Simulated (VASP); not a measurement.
A convergence study with VASP on C (graphite): a few settings are varied, all else stays as given below, so the limit is that of these other settings. The cell's lengths are 1 % over those of the tabulated start and one atom is moved, so it is off equilibrium.

```xyz
4
Lattice="1.2423 -2.1517 0.0000 1.2423 2.1517 0.0000 0.0000 0.0000 6.7771" Properties=species:S:1:pos:R:3 pbc="T T T"
C      0.0000     0.0000     1.6943
C      0.0000     0.0000     5.0828
C      1.2423     0.7172     1.6943
C      1.3029    -0.7172     5.0828
```

All values below come from PBE GGA, VASP's PBE PAW potentials (set 64) (plane waves; VASP). The last row used: 700 eV cut-off, 12×12×4 Γ-centred mesh, first-order Methfessel-Paxton smearing of 0.10 eV, potentials C.

| setting | E (eV/atom) | pressure (GPa) | largest force (eV/Å) | electronic steps |
|---|---|---|---|---|
| ALGO = Normal, EDIFF = 1E-2 | -9.1919 | -3.55 | 3.053 | 8 |
| ALGO = Normal, EDIFF = 1E-3 | -9.1919 | -4.10 | 3.064 | 9 |
| ALGO = Normal, EDIFF = 1E-4 | -9.1919 | -4.32 | 3.070 | 11 |
| ALGO = Normal, EDIFF = 1E-5 | -9.1919 | -4.32 | 3.070 | 11 |
| ALGO = Normal, EDIFF = 1E-6 | -9.1919 | -4.32 | 3.069 | 12 |
| ALGO = Normal, EDIFF = 1E-8 | -9.1919 | -4.32 | 3.069 | 16 |
| ALGO = Normal, EDIFF = 1E-9 | -9.1919 | -4.32 | 3.069 | 17 |
| ALGO = Fast, EDIFF = 1E-2 | -9.1919 | -3.50 | 3.061 | 10 |
| ALGO = Fast, EDIFF = 1E-3 | -9.1920 | -4.94 | 3.073 | 11 |
| ALGO = Fast, EDIFF = 1E-4 | -9.1920 | -5.33 | 3.080 | 13 |
| ALGO = Fast, EDIFF = 1E-5 | -9.1919 | -4.39 | 3.069 | 20 |
| ALGO = Fast, EDIFF = 1E-6 | -9.1919 | -4.35 | 3.069 | 21 |
| ALGO = Fast, EDIFF = 1E-7 | -9.1919 | -4.34 | 3.069 | 22 |
| ALGO = Fast, EDIFF = 1E-8 | -9.1919 | -4.34 | 3.069 | 23 |
| ALGO = Fast, EDIFF = 1E-9 | -9.1919 | -4.32 | 3.069 | 32 |
| ALGO = All, EDIFF = 1E-2 | -9.1917 | -4.44 | 3.078 | 10 |
| ALGO = All, EDIFF = 1E-3 | -9.1919 | -4.38 | 3.072 | 11 |
| ALGO = All, EDIFF = 1E-4 | -9.1919 | -4.32 | 3.069 | 13 |
| ALGO = All, EDIFF = 1E-5 | -9.1919 | -4.32 | 3.069 | 14 |
| ALGO = All, EDIFF = 1E-6 | -9.1919 | -4.32 | 3.069 | 15 |
| ALGO = All, EDIFF = 1E-7 | -9.1919 | -4.32 | 3.069 | 17 |
| ALGO = All, EDIFF = 1E-8 | -9.1919 | -4.32 | 3.069 | 19 |
| ALGO = All, EDIFF = 1E-9 | -9.1919 | -4.32 | 3.069 | 21 |

Left out are rungs that failed or repeat a setting and relaxations that didn't move; long series are thinned to 24 rows.

The compound is C in the graphite structure. The cell was not relaxed at this level, it is distorted from the ideal structure.
